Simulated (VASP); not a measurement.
All values below come from PBE GGA, VASP's PBE PAW potentials (set 64) (plane waves; VASP).

VASP input:

INCAR:
```
! general
SYSTEM  = Fe16
PREC    = Normal
ENCUT   = 400
LREAL   = .FALSE.
LASPH   = .TRUE.

! electronic loop
EDIFF   = 1E-5
NELM    = 100
NELMIN  = 4
ALGO    = Normal
LMAXMIX = 4

! smearing
ISMEAR  = 1
SIGMA   = 0.1

! functional
GGA     = PE

! spin
ISPIN   = 2
MAGMOM  = 16*2.5

! ions
IBRION  = 2
NSW     = 120
ISIF    = 2
EDIFFG  = -0.03

! output
LWAVE   = .TRUE.
LCHARG  = .FALSE.
LORBIT  = 10

! other
LDIPOL  = .TRUE.
IDIPOL  = 3
DIPOL   = 0.5 0.5 0.5
```

File POSCAR:
```
Fe16
1.0
  5.6674620816   0.0000000000   0.0000000000
  2.8337310408   4.0075009450   0.0000000000
  0.0000000000   0.0000000000  19.8343291717
Fe
16
Cart
  5.6674620816   2.0037504725   6.9141890109
  2.8337310408   2.0037504725   6.9141890109
  4.2505965612   0.0000000000   6.9141890109
  4.2505965612   4.0075009450   6.9141890109
  2.8337310408   4.0075009450   8.9058270032
  5.6674620816   4.0075009450   8.9058270032
  1.4168655204   2.0037504725   8.9058270032
  4.2505965612   2.0037504725   8.9058270032
  5.6674620816   2.0037504725  10.9285021685
  2.8337310408   2.0037504725  10.9285021685
  7.0843276020   4.0075009450  10.9285021685
  4.2505965612   4.0075009450  10.9285021685
  2.8337310408   4.0075009450  12.9201401608
  2.8337310408   0.0000000000  12.9201401608
  7.0843276020   2.0037504725  12.9201401608
  4.2505965612   2.0037504725  12.9201401608
```

File KPOINTS:
```
Automatic mesh
0
Gamma
6 7 1
0 0 0
```

POTCAR, in this order: Fe (PBE.64 set). Program: vasp_std.

The run wrote:

OUTCAR:
```
 ion  position               nearest neighbor table
   1  0.750  0.500  0.349-   7 2.44   8 2.44   3 2.45   3 2.45   4 2.45   4 2.45   5 2.83   6 2.83
                             2 2.83   2 2.83
   2  0.250  0.500  0.349-   7 2.44   8 2.44   4 2.45   3 2.45   4 2.45   3 2.45   6 2.83   5 2.83
                             1 2.83   1 2.83
   3  0.750  0.000  0.349-   5 2.44   6 2.44   1 2.45   1 2.45   2 2.45   2 2.45   7 2.83   8 2.83
                             4 2.83   4 2.83
   4  0.250  0.000  0.349-   5 2.44   6 2.44   2 2.45   1 2.45   2 2.45   1 2.45   8 2.83   7 2.83
                             3 2.83   3 2.83
   5  0.000  0.000  0.449-   3 2.44   4 2.44   7 2.45   7 2.45   8 2.45   8 2.45  12 2.47  11 2.47
                             2 2.83   1 2.83   6 2.83   6 2.83   9 2.85  10 2.85
   6  0.500  0.000  0.449-   3 2.44   4 2.44   8 2.45   7 2.45   8 2.45   7 2.45  12 2.47  11 2.47
                             1 2.83   2 2.83   5 2.83   5 2.83  10 2.85   9 2.85
   7  0.000  0.500  0.449-   1 2.44   2 2.44   5 2.45   5 2.45   6 2.45   6 2.45  10 2.47   9 2.47
                             4 2.83   3 2.83   8 2.83   8 2.83  11 2.85  12 2.85
   8  0.500  0.500  0.449-   1 2.44   2 2.44   6 2.45   5 2.45   6 2.45   5 2.45  10 2.47   9 2.47
                             3 2.83   4 2.83   7 2.83   7 2.83  12 2.85  11 2.85
   9  0.750  0.500  0.551-  15 2.44  16 2.44  11 2.45  11 2.45  12 2.45  12 2.45   7 2.47   8 2.47
                            13 2.83  14 2.83  10 2.83  10 2.83   5 2.85   6 2.85
  10  0.250  0.500  0.551-  15 2.44  16 2.44  12 2.45  11 2.45  12 2.45  11 2.45   7 2.47   8 2.47
                            14 2.83  13 2.83   9 2.83   9 2.83   6 2.85   5 2.85
  11  0.750  0.000  0.551-  13 2.44  14 2.44   9 2.45   9 2.45  10 2.45  10 2.45   5 2.47   6 2.47
                            15 2.83  16 2.83  12 2.83  12 2.83   7 2.85   8 2.85
  12  0.250  0.000  0.551-  13 2.44  14 2.44  10 2.45   9 2.45  10 2.45   9 2.45   5 2.47   6 2.47
                            16 2.83  15 2.83  11 2.83  11 2.83   8 2.85   7 2.85
...
```

### OSZICAR
```
       N       E                     dE             d eps       ncg     rms          rms(c)
DAV:   1     0.100915745442E+04    0.10092E+04   -0.45693E+04  8448   0.114E+03
DAV:   2    -0.553166089989E+02   -0.10645E+04   -0.99298E+03  8448   0.318E+02
DAV:   3    -0.135518233766E+03   -0.80202E+02   -0.68345E+02  9176   0.120E+02
DAV:   4    -0.139629649693E+03   -0.41114E+01   -0.39523E+01  9136   0.318E+01
DAV:   5    -0.139749598685E+03   -0.11995E+00   -0.11961E+00 10480   0.403E+00    0.422E+01
DAV:   6    -0.151646962077E+03   -0.11897E+02   -0.15685E+02 11136   0.114E+02    0.901E+01
DAV:   7    -0.154061711993E+03   -0.24147E+01   -0.10505E+02 11064   0.141E+02    0.848E+01
DAV:   8    -0.115001653622E+03    0.39060E+02   -0.39346E+01 12112   0.687E+01    0.217E+01
DAV:   9    -0.120927257368E+03   -0.59256E+01   -0.13869E+01  9496   0.315E+01    0.129E+01
DAV:  10    -0.123534956424E+03   -0.26077E+01   -0.45638E+00  9512   0.109E+01    0.982E+00
DAV:  11    -0.124187773873E+03   -0.65282E+00   -0.18724E+00 11936   0.691E+00    0.458E+00
DAV:  12    -0.124660170458E+03   -0.47240E+00   -0.37997E-01 10320   0.317E+00    0.343E+00
DAV:  13    -0.124848330407E+03   -0.18816E+00   -0.73579E-02 11576   0.171E+00    0.222E+00
DAV:  14    -0.124509489004E+03    0.33884E+00   -0.23148E-01 10968   0.248E+00    0.110E+00
DAV:  15    -0.124683801404E+03   -0.17431E+00   -0.74849E-02 10136   0.201E+00    0.145E+00
DAV:  16    -0.124750571130E+03   -0.66770E-01   -0.94070E-03  9184   0.508E-01    0.134E+00
DAV:  17    -0.124809843155E+03   -0.59272E-01   -0.22654E-03 10976   0.305E-01    0.105E+00
DAV:  18    -0.124859233946E+03   -0.49391E-01   -0.32877E-03  9464   0.243E-01    0.725E-01
DAV:  19    -0.124899133997E+03   -0.39900E-01   -0.44945E-03  9392   0.262E-01    0.601E-01
DAV:  20    -0.124908346954E+03   -0.92130E-02   -0.22749E-03 11312   0.291E-01    0.269E-01
DAV:  21    -0.124905339039E+03    0.30079E-02   -0.12145E-03 11088   0.199E-01    0.137E-01
DAV:  22    -0.124908371813E+03   -0.30328E-02   -0.24959E-04  8968   0.886E-02    0.806E-02
DAV:  23    -0.124911315823E+03   -0.29440E-02   -0.13369E-04  9024   0.595E-02    0.412E-02
DAV:  24    -0.124915747779E+03   -0.44320E-02   -0.64921E-04  9456   0.829E-02    0.368E-02
DAV:  25    -0.124917405264E+03   -0.16575E-02   -0.28092E-04  9168   0.380E-02    0.364E-02
DAV:  26    -0.124918278723E+03   -0.87346E-03   -0.42849E-05  8144   0.293E-02    0.280E-02
DAV:  27    -0.124919077134E+03   -0.79841E-03   -0.28534E-05  6944   0.111E-02    0.197E-02
DAV:  28    -0.124919845204E+03   -0.76807E-03   -0.29932E-05  6368   0.180E-02    0.612E-03
DAV:  29    -0.124920365822E+03   -0.52062E-03   -0.26671E-05  6720   0.112E-02    0.601E-03
DAV:  30    -0.124920498172E+03   -0.13235E-03   -0.10267E-05  6368   0.836E-03    0.398E-03
DAV:  31    -0.124920504364E+03   -0.61923E-05   -0.10597E-06  5272   0.296E-03
   1 F= -.12492050E+03 E0= -.12492106E+03  d E =-.124921E+03  mag=    39.4191
       N       E                     dE             d eps       ncg     rms          rms(c)
DAV:   1    -0.124920263489E+03    0.23468E-03   -0.12389E-01  8456   0.999E-01    0.237E-01
DAV:   2    -0.124923475414E+03   -0.32119E-02   -0.72199E-03 12888   0.109E+00    0.702E-01
DAV:   3    -0.124921088307E+03    0.23871E-02   -0.78803E-03 12480   0.124E+00    0.273E-01
DAV:   4    -0.124920929777E+03    0.15853E-03   -0.64425E-04 12936   0.347E-01    0.266E-02
DAV:   5    -0.124920937400E+03   -0.76226E-05   -0.89740E-05  8728   0.544E-02
   2 F= -.12492094E+03 E0= -.12492151E+03  d E =-.433036E-03  mag=    39.4209
```

### OUTCAR
```
------------------------ aborting loop because EDIFF is reached ----------------------------------------
  FORCE on cell =-STRESS in cart. coord.  units (eV):
  Direction    XX          YY          ZZ          XY          YZ          ZX
  --------------------------------------------------------------------------------------
  Total       -4.7019356     -4.2094690     -0.1693928      0.0000000      0.0000000      0.0000000
  in kB      -16.7227420    -14.9712520     -0.6024567      0.0000000      0.0000000      0.0000000
  external PRESSURE =     -10.7654836 kB  Pullay stress =       0.0000000 kB
  volume of cell :      450.48
      direct lattice vectors                 reciprocal lattice vectors
     5.667462082  0.000000000  0.000000000     0.176445821 -0.124766034  0.000000000
     2.833731041  4.007500945  0.000000000     0.000000000  0.249532068  0.000000000
     0.000000000  0.000000000 19.834329172     0.000000000  0.000000000  0.050417637
 POSITION                                       TOTAL-FORCE (eV/Angst)
 -----------------------------------------------------------------------------------
      5.66746      2.00375      6.91407        -0.000000      0.000000     -0.011632
      2.83373      2.00375      6.91407        -0.000000     -0.000000     -0.011632
      4.25060      0.00000      6.91407        -0.000000     -0.000000     -0.011632
      1.41687      0.00000      6.91407         0.000000      0.000000     -0.011632
      5.66746      0.00000      8.90385         0.000000     -0.000000     -0.012954
      2.83373      0.00000      8.90385        -0.000000     -0.000000     -0.012954
      7.08433      2.00375      8.90385         0.000000     -0.000000     -0.012954
      4.25060      2.00375      8.90385         0.000000     -0.000000     -0.012954
      5.66746      2.00375     10.93048         0.000000     -0.000000      0.012954
      2.83373      2.00375     10.93048        -0.000000     -0.000000      0.012954
      7.08433      4.00750     10.93048         0.000000     -0.000000      0.012954
      4.25060      4.00750     10.93048         0.000000     -0.000000      0.012954
      0.00000      0.00000     12.92026         0.000000      0.000000      0.011632
      5.66746      4.00750     12.92026        -0.000000      0.000000      0.011632
      1.41687      2.00375     12.92026         0.000000      0.000000      0.011632
      4.25060      2.00375     12.92026         0.000000     -0.000000      0.011632
 -----------------------------------------------------------------------------------
    total drift:                                0.000000      0.000000     -0.000000
  FREE ENERGIE OF THE ION-ELECTRON SYSTEM (eV)
  ---------------------------------------------------
  free  energy   TOTEN  =      -124.9209374000 eV

  energy  without entropy=     -124.9226558140  energy(sigma->0) =     -124.92151020

 total charge

# of ion       s       p       d       tot
------------------------------------------
    1        0.477   0.400   6.218   7.096
    2        0.477   0.400   6.218   7.096
    3        0.477   0.400   6.218   7.096
    4        0.477   0.400   6.218   7.096
    5        0.483   0.529   6.251   7.262
    6        0.483   0.529   6.251   7.262
    7        0.483   0.529   6.251   7.262
    8        0.483   0.529   6.251   7.262
    9        0.483   0.529   6.251   7.262
   10        0.483   0.529   6.251   7.262
   11        0.483   0.529   6.251   7.262
   12        0.483   0.529   6.251   7.262
   13        0.477   0.400   6.218   7.096
   14        0.477   0.400   6.218   7.096
   15        0.477   0.400   6.218   7.096
   16        0.477   0.400   6.218   7.096
--------------------------------------------------
tot          7.676   7.433  99.756 114.864

 magnetization (x)

# of ion       s       p       d       tot
------------------------------------------
    1       -0.006  -0.016   2.584   2.562
    2       -0.006  -0.016   2.584   2.562
    3       -0.006  -0.016   2.584   2.562
    4       -0.006  -0.016   2.584   2.562
    5       -0.016  -0.055   2.387   2.316
    6       -0.016  -0.055   2.387   2.316
    7       -0.016  -0.055   2.387   2.316
    8       -0.016  -0.055   2.387   2.316
    9       -0.016  -0.055   2.387   2.316
   10       -0.016  -0.055   2.387   2.316
   11       -0.016  -0.055   2.387   2.316
   12       -0.016  -0.055   2.387   2.316
   13       -0.006  -0.016   2.584   2.562
   14       -0.006  -0.016   2.584   2.562
   15       -0.006  -0.016   2.584   2.562
   16       -0.006  -0.016   2.584   2.562
--------------------------------------------------
tot         -0.173  -0.569  39.768  39.026

 reached required accuracy - stopping structural energy minimisation
```
(Selected blocks of OUTCAR.)

**CONTCAR**
```
Fe16
   1.00000000000000
     5.6674620816000001    0.0000000000000000    0.0000000000000000
     2.8337310408000000    4.0075009450000003    0.0000000000000000
     0.0000000000000000    0.0000000000000000   19.8343291716999985
  Fe
    16
Direct
     0.7500000000000000    0.5000000000000000    0.3485909241153433
     0.2500000000000000    0.5000000000000000    0.3485909241153433
     0.7500000000000000    0.0000000000000000    0.3485909241153433
     0.2500000000000000    0.0000000000000000    0.3485909241153433
     1.0000000000000000    0.0000000000000000    0.4489112617213694
     0.5000000000000000    0.0000000000000000    0.4489112617213694
     1.0000000000000000    0.5000000000000000    0.4489112617213694
     0.5000000000000000    0.5000000000000000    0.4489112617213694
     0.7500000000000000    0.5000000000000000    0.5510887382786306
     0.2500000000000000    0.5000000000000000    0.5510887382786306
     0.7500000000000000    1.0000000000000000    0.5510887382786306
     0.2500000000000000    1.0000000000000000    0.5510887382786306
     0.0000000000000000    0.0000000000000000    0.6514090758846567
     0.5000000000000000    1.0000000000000000    0.6514090758846567
     0.0000000000000000    0.5000000000000000    0.6514090758846567
     0.5000000000000000    0.5000000000000000    0.6514090758846567
```

The cell is a thin slab with vacuum, built from Fe (bcc): (110) face.
